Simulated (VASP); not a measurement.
Calculation: PBEsol GGA, VASP's PBE PAW potentials (set 64) (plane waves; VASP).

VASP ran on this input.

**KPOINTS**
```
k-points along high-symmetry lines
15
Line-mode
Reciprocal
  0.000000   0.000000   0.000000 ! GAMMA
  0.000000   0.500000   0.000000 ! X

  0.000000   0.500000   0.000000 ! X
  0.500000   0.500000   0.000000 ! M

  0.500000   0.500000   0.000000 ! M
  0.000000   0.000000   0.000000 ! GAMMA

  0.000000   0.000000   0.000000 ! GAMMA
  0.500000   0.500000   0.500000 ! R

  0.500000   0.500000   0.500000 ! R
  0.000000   0.500000   0.000000 ! X

  0.500000   0.500000   0.500000 ! R
  0.500000   0.500000   0.000000 ! M
```

File POSCAR:
```
CoGa
1
    2.8373076076     0.0000000000    -0.0000000000
   -0.0000000000     2.8373076076    -0.0000000000
    0.0000000000     0.0000000000     2.8373076076
Ga Co
1 1
Direct
  0.5000000000   0.5000000000   0.5000000000
  0.0000000000   0.0000000000   0.0000000000
```

### INCAR
```
# general
SYSTEM =CoGa
PREC   =Accurate
ENCUT  =400
LREAL  =F   # projection in real space or not
LASPH  =T   # aspherical one-centre terms
ICHARG =11

# electronic loop
EDIFF  =1E-7   # SCF stop (eV)
NELM   =100
ALGO   =Normal
LMAXMIX=4   # l cut-off of mixed one-centre charges

# smearing
ISMEAR =0   # Gaussian
SIGMA  =0.05   # width (eV)

# functional
GGA    =PS   # PBEsol

# output
LWAVE  =F
LCHARG =F
LORBIT =11   # lm-projected
```

POTCAR, in this order: Ga_d Co (PBE.64 set). Program: vasp_std. Read from the step before: CHGCAR.

Output of the run:

**OSZICAR**
```
       N       E                     dE             d eps       ncg     rms          rms(c)
DAV:   1     0.866245074658E+02    0.86625E+02   -0.94882E+03  2908   0.229E+03
DAV:   2    -0.662595597087E+01   -0.93250E+02   -0.90879E+02  2784   0.319E+02
DAV:   3    -0.106027474338E+02   -0.39768E+01   -0.39572E+01  3393   0.727E+01
DAV:   4    -0.106577665141E+02   -0.55019E-01   -0.55010E-01  3652   0.766E+00
DAV:   5    -0.106589294417E+02   -0.11629E-02   -0.11629E-02  3411   0.947E-01
DAV:   6    -0.106589984603E+02   -0.69019E-04   -0.69018E-04  3949   0.165E-01
DAV:   7    -0.106589990233E+02   -0.56308E-06   -0.56262E-06  3498   0.160E-02
DAV:   8    -0.106589990355E+02   -0.12151E-07   -0.11355E-07  2883   0.208E-03
   1 F= -.10658999E+02 E0= -.10657586E+02  d E =-.282672E-02
```

**OUTCAR**
```
 val. band max:       10.2459211519   @ k =   0.2500   0.5000   0.0000

 cond. band min:      10.2696493002   @ k =   0.2143   0.5000   0.0000



 k-point     1 :       0.0000    0.0000    0.0000
  band No.  band energies     occupation
      1      -4.9805      2.00000
      2      -4.9805      2.00000
      3      -4.5866      2.00000
      4      -4.5866      2.00000
      5      -4.5866      2.00000
      6      -2.2614      2.00000
      7       7.4785      2.00000
      8       7.4785      2.00000
      9       9.4396      2.00000
     10       9.4396      2.00000
     11       9.4396      2.00000
     12      15.5269      0.00000
     13      15.5269      0.00000
     14      15.5269      0.00000
     15      21.5570      0.00000

 k-point     2 :       0.0000    0.0357    0.0000
  band No.  band energies     occupation
      1      -4.9797      2.00000
      2      -4.9767      2.00000
      3      -4.5880      2.00000
      4      -4.5880      2.00000
      5      -4.5863      2.00000
      6      -2.2366      2.00000
      7       7.4748      2.00000
      8       7.4812      2.00000
      9       9.4214      2.00000
     10       9.4214      2.00000
     11       9.4396      2.00000
     12      15.3176      0.00000
     13      15.5725      0.00000
     14      15.5725      0.00000
     15      21.5609      0.00000

 k-point     3 :       0.0000    0.0714    0.0000
  band No.  band energies     occupation
      1      -4.9773      2.00000
      2      -4.9651      2.00000
      3      -4.5920      2.00000
      4      -4.5920      2.00000
      5      -4.5853      2.00000
      6      -2.1617      2.00000
      7       7.4618      2.00000
      8       7.4891      2.00000
      9       9.3690      2.00000
     10       9.3690      2.00000
     11       9.4397      2.00000
     12      14.7743      0.00000
     13      15.7074      0.00000
     14      15.7074      0.00000
     15      21.5724      0.00000

...
```

The density is held fixed in this step, so its total energy and stress have no physical meaning.

The compound is CoGa in the CsCl type structure. It is a metal in this calculation: the "val. band max" and "cond. band min" in the log are only the sampled levels next to the Fermi level, and their distance is no band gap. It was relaxed first. The run is not spin-polarised, so no magnetic state was tried.
